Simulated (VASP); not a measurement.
All values below come from PBE GGA with D3 dispersion (Becke-Johnson damping), VASP's PBE PAW potentials (set 64) (plane waves; VASP 6.6.1).

Input for VASP

File KPOINTS:
```
Automatic
0
Gamma
  7 7 2
0 0 0
```

### POSCAR
```
Te2Mo
1.0
  3.4915458799   0.0000000000   0.0000000000
 -1.7457729399   3.0237678451   0.0000000000
  0.0000000000   0.0000000000  13.6867046819
Mo Te
2 4
Direct
  0.3333330000   0.6666670000   0.2500000000
  0.6666670000   0.3333330000   0.7500000000
  0.3333330000   0.6666670000   0.6170655072
  0.6666670000   0.3333330000   0.1170655072
  0.3333330000   0.6666670000   0.8829344928
  0.6666670000   0.3333330000   0.3829344928
```

### INCAR
```
! general
SYSTEM  = Te2Mo
PREC    = Accurate
ENCUT   = 400
LREAL   = .FALSE.
LASPH   = .TRUE.   ! aspherical one-centre terms

! electronic loop
EDIFF   = 1E-6   ! SCF stop (eV)
NELM    = 100
ALGO    = Normal
LMAXMIX = 4

! smearing
ISMEAR  = 0   ! Gaussian
SIGMA   = 0.05   ! width (eV)

! functional
GGA     = PE   ! PBE
IVDW    = 12

! ions
IBRION  = 2   ! conjugate gradients
NSW     = 60   ! most ionic steps
ISIF    = 3   ! ions, shape and volume
EDIFFG  = -0.02

! output
LWAVE   = .FALSE.
LCHARG  = .FALSE.
```

POTCAR, in this order: Mo_sv Te (PBE.64 set). Program: vasp_std.

Question: What does the run give for the energy per atom (σ→0), dispersion energy, volume per atom?

Answer: 
- energy per atom (σ→0): -6.538 eV/atom
- dispersion energy: -3.339 eV
- volume per atom: 24.07 Å^3/atom

### OSZICAR
```
...
   3 F= -.39226280E+02 E0= -.39226280E+02  d E =-.591245E-04
       N       E                     dE             d eps       ncg     rms          rms(c)
DAV:   1    -0.358875829006E+02   -0.37504E-03   -0.39381E-03  1006   0.399E-01    0.792E-02
DAV:   2    -0.358875357784E+02    0.47122E-04   -0.20255E-04  1078   0.703E-02    0.326E-02
DAV:   3    -0.358875261279E+02    0.96505E-05   -0.18499E-05  1250   0.251E-02    0.142E-02
DAV:   4    -0.358875230079E+02    0.31200E-05   -0.13042E-05  1158   0.161E-02    0.134E-02
DAV:   5    -0.358875221950E+02    0.81290E-06   -0.51904E-06   846   0.106E-02
   4 F= -.39226319E+02 E0= -.39226319E+02  d E =-.385231E-04
```

The structure comes from a measured Te2Mo entry (P6_3/mmc) of the Crystallography Open Database, whose conditions weren't checked. This run relaxes it. Symmetry was kept, so distortions that lower it aren't found. The start is the result of an earlier pass.
